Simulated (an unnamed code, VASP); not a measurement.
# Ag (Ag wire along [110], 8 atoms a period): VASP beside the unnamed code, part 2 of 2

Wanted: the spread between two codes on one cell, functional and k mesh. Of the first pair: The structure shown is the start of the unnamed-code relaxation below; VASP solves that cell, so the two are compared at the walk's first step.

VASP 6.6.1 and the unnamed code.

So far: Set-up; the unnamed code: relaxation, PBE; VASP: single point, PBE, start cell, pair 1.

## Step 3: VASP: single point, PBE, start cell, pair 1 (continued)

Level of this step: PBE; plane waves and PAW (Ag) (VASP).

Numbers of over 12 decimals in the logs are rounded to 6 here.

From OUTCAR (step 3):

```text
ion  position               nearest neighbor table
   1  0.311  0.732  0.000-   6 2.93   2 2.93   6 2.93
   2  0.311  0.500  0.000-   1 2.93   7 2.93   6 2.93   5 2.93   5 2.93   6 2.93
   3  0.689  0.732  0.000-   6 2.93   4 2.93   6 2.93
   4  0.689  0.500  0.000-   3 2.93   8 2.93   6 2.93   5 2.93   5 2.93   6 2.93
   5  0.500  0.384  0.500-   7 2.93   8 2.93   2 2.93   4 2.93   7 2.93   8 2.93   2 2.93   4 2.93
                             6 2.93
   6  0.500  0.616  0.500-   1 2.93   3 2.93   2 2.93   4 2.93   1 2.93   3 2.93   2 2.93   4 2.93
                             5 2.93
   7  0.311  0.268  0.000-   5 2.93   2 2.93   5 2.93
   8  0.689  0.268  0.000-   5 2.93   4 2.93   5 2.93

  LATTYP: Found a simple orthorhombic cell.
 ALAT       =     2.9344930000
 B/A-ratio  =     3.7314793390
 C/A-ratio  =     4.3172704791

 Subroutine GETGRP returns: Found  8 space group operations
 (whereof  8 operations were pure point group operations)

The static configuration has the point symmetry D_2h.

 Found     15 irreducible k-points:

   k-points           NKPTS =     15   k-points in BZ     NKDIM =     15   number of bands    NBANDS=     54

   dimension x,y,z NGX =    72 NGY =   84 NGZ =   20
   dimension x,y,z NGXF=   144 NGYF=  168 NGZF=   40

   ENCUT  =  400.0 eV  29.40 Ry    5.42 a.u.  17.86 20.66  4.79*2*pi/ulx,y,z

   NELECT =      88.0000    total number of electrons

 k-points in reciprocal lattice and weights: Automatic mesh
   0.00000000  0.00000000  0.00000000       0.036
   0.00000000  0.00000000  0.03571429       0.071
   0.00000000  0.00000000  0.07142857       0.071
   0.00000000  0.00000000  0.10714286       0.071
   0.00000000  0.00000000  0.14285714       0.071
   0.00000000  0.00000000  0.17857143       0.071
   0.00000000  0.00000000  0.21428571       0.071
   0.00000000  0.00000000  0.25000000       0.071
   0.00000000  0.00000000  0.28571429       0.071
[...]
0.00000000  0.00000000  0.46428571       0.071
   0.00000000  0.00000000  0.50000000       0.036

 average (electrostatic) potential at core
       1 -78.4730       2 -78.7318       3 -78.4730       4 -78.7318       5 -78.9480
       6 -78.9480       7 -78.4730       8 -78.4730

 E-fermi :   0.1542

 k-point     1 :       0.0000    0.0000    0.0000
  band No.  band energies     occupation
    ...
     42      -2.8016      2.00000
     43      -2.7463      2.00000
     44      -1.8179      2.00000
     45      -1.1752      2.00000
     46      -0.0642      1.97497
     47       0.2164      0.44798
     48       0.6997      0.00004
     49       1.8246      0.00000
     50       1.8890      0.00000
     51       1.9568      0.00000
    ...

 k-point     2 :       0.0000    0.0000    0.0357
  band No.  band energies     occupation
    ...
     42      -2.8097      2.00000
     43      -2.6998      2.00000
     44      -1.7819      2.00000
     45      -1.1473      2.00000
     46      -0.0348      1.95539
     47       0.2397      0.30656
     48       0.7281      0.00002
     49       1.8565      0.00000
     50       1.9298      0.00000
     51       1.9937      0.00000
    ...

 k-point     3 :       0.0000    0.0000    0.0714
  band No.  band energies     occupation
    ...
     42      -2.8241      2.00000
     43      -2.6071      2.00000
     44      -1.6823      2.00000
     45      -1.0662      2.00000
     46       0.0517      1.77192
     47       0.3087      0.08714
     48       0.8119      0.00000
     49       1.9511      0.00000
     50       2.0502      0.00000
     51       2.1025      0.00000
    ...

  Total       -3.2820617     -4.9828381     -6.5559743      0.0000000      0.0000000      0.0000000
  in kB      -12.9171823    -19.6109137    -25.8022922      0.0000000      0.0000000      0.0000000
  external PRESSURE =     -19.4434627 kB  Pullay stress =       0.0000000 kB

  energy-cutoff  :      400.00
  volume of cell :      407.09
      direct lattice vectors                 reciprocal lattice vectors
    10.950000000  0.000000000  0.000000000     0.091324201  0.000000000  0.000000000
     0.000000000 12.669000000  0.000000000     0.000000000  0.078932828  0.000000000
     0.000000000  0.000000000  2.934493000     0.000000000  0.000000000  0.340774369

 POSITION                                       TOTAL-FORCE (eV/Angst)
 -----------------------------------------------------------------------------------
      3.40000      9.26899      0.00000         0.262941     -0.438997      0.000000
      3.40000      6.33450      0.00000         0.164861     -0.000000      0.000000
      7.55000      9.26899      0.00000        -0.262941     -0.438997      0.000000
      7.55000      6.33450      0.00000        -0.164861     -0.000000      0.000000
      5.47500      4.86725      1.46725         0.000000     -0.299203      0.000000
      5.47500      7.80175      1.46725         0.000000      0.299203      0.000000
      3.40000      3.40001      0.00000         0.262941      0.438997     -0.000000
      7.55000      3.40001      0.00000        -0.262941      0.438997      0.000000
 -----------------------------------------------------------------------------------
    total drift:                                0.000000      0.000000     -0.000270

  FREE ENERGIE OF THE ION-ELECTRON SYSTEM (eV)
  ---------------------------------------------------
  free  energy   TOTEN  =       -17.1705390794 eV

  energy  without entropy=      -17.1452000040  energy(sigma->0) =      -17.15786954

 total charge
# of ion       s       p       d       tot
------------------------------------------
    1        0.413   0.105   9.230   9.749
    2        0.385   0.180   9.204   9.769
    3        0.413   0.105   9.230   9.749
    4        0.385   0.180   9.204   9.769
    5        0.383   0.252   9.164   9.799
    6        0.383   0.252   9.164   9.799
    7        0.413   0.105   9.230   9.749
    8        0.413   0.105   9.230   9.749
--------------------------------------------------
tot          3.190   1.284  73.658  78.132

[... 3 further parts left out ...]
```

## Step 4: Comparison

Known differences besides the potentials themselves: the data sets hold 152 valence electrons in the unnamed code (on its default PAW (the set named soft_2) files) and 88 in VASP; the cutoff is 420 eV in the unnamed code and 400 eV in VASP. Total energies have different zeros and are not compared.

Forces (eV/Å; atoms numbered as in POSCAR):

```csv
atom,"unnamed code x, y, z","VASP x, y, z"
Ag1,"0.263, -0.438, 0.000","0.263, -0.439, 0.000"
Ag2,"0.162, 0.000, 0.000","0.165, 0.000, 0.000"
Ag3,"-0.263, -0.438, 0.000","-0.263, -0.439, 0.000"
Ag4,"-0.162, 0.000, 0.000","-0.165, 0.000, 0.000"
Ag5,"0.000, -0.303, 0.000","0.000, -0.299, 0.000"
Ag6,"0.000, 0.303, 0.000","0.000, 0.299, 0.000"
Ag7,"0.263, 0.438, 0.000","0.263, 0.439, 0.000"
Ag8,"-0.263, 0.438, 0.000","-0.263, 0.439, 0.000"
```

The forces differ by 1.4 meV/Å r.m.s., which is 0.6 % of the r.m.s. force of 0.231 eV/Å (both taken over all components).

## Step 5: unnamed code: relaxation, PBE

This run makes the geometry at which the two programs are then compared. The cell compared in this pair holds 391.22 Å³, against 407.09 Å³ for the pair before.

The structure compared here is the end of the unnamed-code relaxation.

This is the run of step 2 again, met here at its other cell.

## Step 6: VASP: single point, PBE, cell relaxed in part, pair 2

The same cell, functional, mesh and smearing now go to VASP, with its own data sets.

Input file INCAR:

```
SYSTEM = Ag
PREC = Accurate
ENCUT = 500
EDIFF = 1E-06
NELM = 120
ISMEAR = -1
SIGMA = 0.05
LREAL = .FALSE.
ALGO = Normal
GGA = PE
NBANDS = 54
LASPH = .TRUE.
LORBIT = 11
LWAVE = .FALSE.
LCHARG = .FALSE.
ISIF = 2
GGA_COMPAT = .FALSE.
KPAR = 2
```

Input file POSCAR:

```
Ag
1.0
   10.9500000000      0.0000000000      0.0000000000
    0.0000000000     12.6690000000      0.0000000000
    0.0000000000      0.0000000000      2.8200648883
Ag
8
Direct
    0.3030883304      0.7176781681      0.0000000000
    0.3151143333      0.5000000000      0.0000000000
    0.6969116696      0.7176781681      0.0000000000
    0.6848856667      0.5000000000      0.0000000000
    0.5000000000      0.3765258036      0.5000000000
    0.5000000000      0.6234741964      0.5000000000
    0.3030883304      0.2823218319      0.0000000000
    0.6969116696      0.2823218319      0.0000000000
```

Input file KPOINTS:

```
Automatic mesh
0
Gamma
1 1 28
0 0 0
```

Potentials, in the order of the species: Ag (PBE family, release 64).

On the command line:

```bash
$ mpirun -np 2 vasp_std
```

Output:

```text
[... set-up lines as in an earlier step ...]
 entering main loop
       N       E                     dE             d eps       ncg     rms          rms(c)
DAV:   1     0.517947778997E+03    0.51795E+03   -0.38475E+04  1620   0.134E+03
DAV:   2     0.468977303658E+01   -0.51326E+03   -0.48673E+03  1776   0.284E+02
DAV:   3    -0.184623237891E+02   -0.23152E+02   -0.22650E+02  1830   0.552E+01
DAV:   4    -0.188589207804E+02   -0.39660E+00   -0.39583E+00  1762   0.714E+00
[...]
DAV:  15    -0.174632729767E+02   -0.82156E-05   -0.38918E-06  1076   0.870E-03    0.261E-03
DAV:  16    -0.174632744212E+02   -0.14445E-05   -0.17763E-06  1044   0.612E-03    0.119E-03
DAV:  17    -0.174632748720E+02   -0.45077E-06   -0.51959E-07  1056   0.281E-03
   1 F= -.17463275E+02 E0= -.17454489E+02  d E =-.175726E-01
```

Hardware: 2 MPI ranks of Intel Xeon Platinum 8375C at 2.90GHz (Ice Lake), shared host.

From OUTCAR (step 6):

```text
  Total       -0.2286671     -0.3520648     -0.0972516      0.0000000      0.0000000      0.0000000
  in kB       -0.9364806     -1.4418419     -0.3982829      0.0000000      0.0000000      0.0000000
  external PRESSURE =      -0.9255351 kB  Pullay stress =       0.0000000 kB

 POSITION                                       TOTAL-FORCE (eV/Angst)
 -----------------------------------------------------------------------------------
      3.31882      9.09226      0.00000         0.003641     -0.006199     -0.000000
      3.45050      6.33450      0.00000         0.005804     -0.000000      0.000000
      7.63118      9.09226      0.00000        -0.003641     -0.006199      0.000000
      7.49950      6.33450      0.00000        -0.005804     -0.000000     -0.000000
      5.47500      4.77021      1.41003         0.000000     -0.000503      0.000000
      5.47500      7.89879      1.41003         0.000000      0.000503     -0.000000
      3.31882      3.57674      0.00000         0.003641      0.006199     -0.000000
      7.63118      3.57674      0.00000        -0.003641      0.006199      0.000000
 -----------------------------------------------------------------------------------
    total drift:                                0.000000      0.000000      0.000000

  FREE ENERGIE OF THE ION-ELECTRON SYSTEM (eV)
  ---------------------------------------------------
  free  energy   TOTEN  =       -17.4632748720 eV

  energy  without entropy=      -17.4457022992  energy(sigma->0) =      -17.45448859

[... 1 part as in an earlier step ...]

[... 2 further parts left out ...]
[key lines of the parts left out:]
E-fermi :   0.3323
```

## Step 7: Side by side

What differs besides the data sets and the points named for the pairs above, as far as they apply: the data sets hold 152 valence electrons in the unnamed code (on its default PAW (the set named soft_2) files) and 88 in VASP; the cutoff is 420 eV in the unnamed code and 500 eV in VASP; the unnamed code's pressure holds a Pulay correction, VASP's none. Total energies have different zeros and are not compared.

The two programs side by side:

```csv
quantity,unnamed code,VASP,difference
pressure (GPa),-0.06,-0.09,+0.04
```

The largest component of a force difference here is 6 meV/Å.

## Step 8: What came out

```json
{
  "r.m.s. force difference (single point, PBE, start cell, pair 1)": "0.61 % of the r.m.s. force",
  "difference in pressure (single point, PBE, cell relaxed in part, pair 2)": "0.037 GPa"
}
```

What this shows: The r.m.s. force difference is 0.61 % of the r.m.s. force (single point, PBE, start cell, pair 1), within the 3 % picked in this series as the mark of a large difference. The data sets hold unlike numbers of valence electrons (152 in the unnamed code and 88 in VASP), so part of the differences may come from the potentials. How closely two codes agree says nothing of how well the functional describes the real material.

[Lines on the potential files, build, host, timing and source positions are cut from VASP's logs without a mark.]

[Logs are printed without paths, hosts, clocks, repeated set-up lines and the standing remarks that a program may print on its own settings, such as how far it seeks lower states.]

[Hosts, paths, dates, database ids (printed as entryN), source tags and the programs' standing remarks are cut or masked in the printed files.]

[VASP runs that did not converge can be left out without a line of their own.]
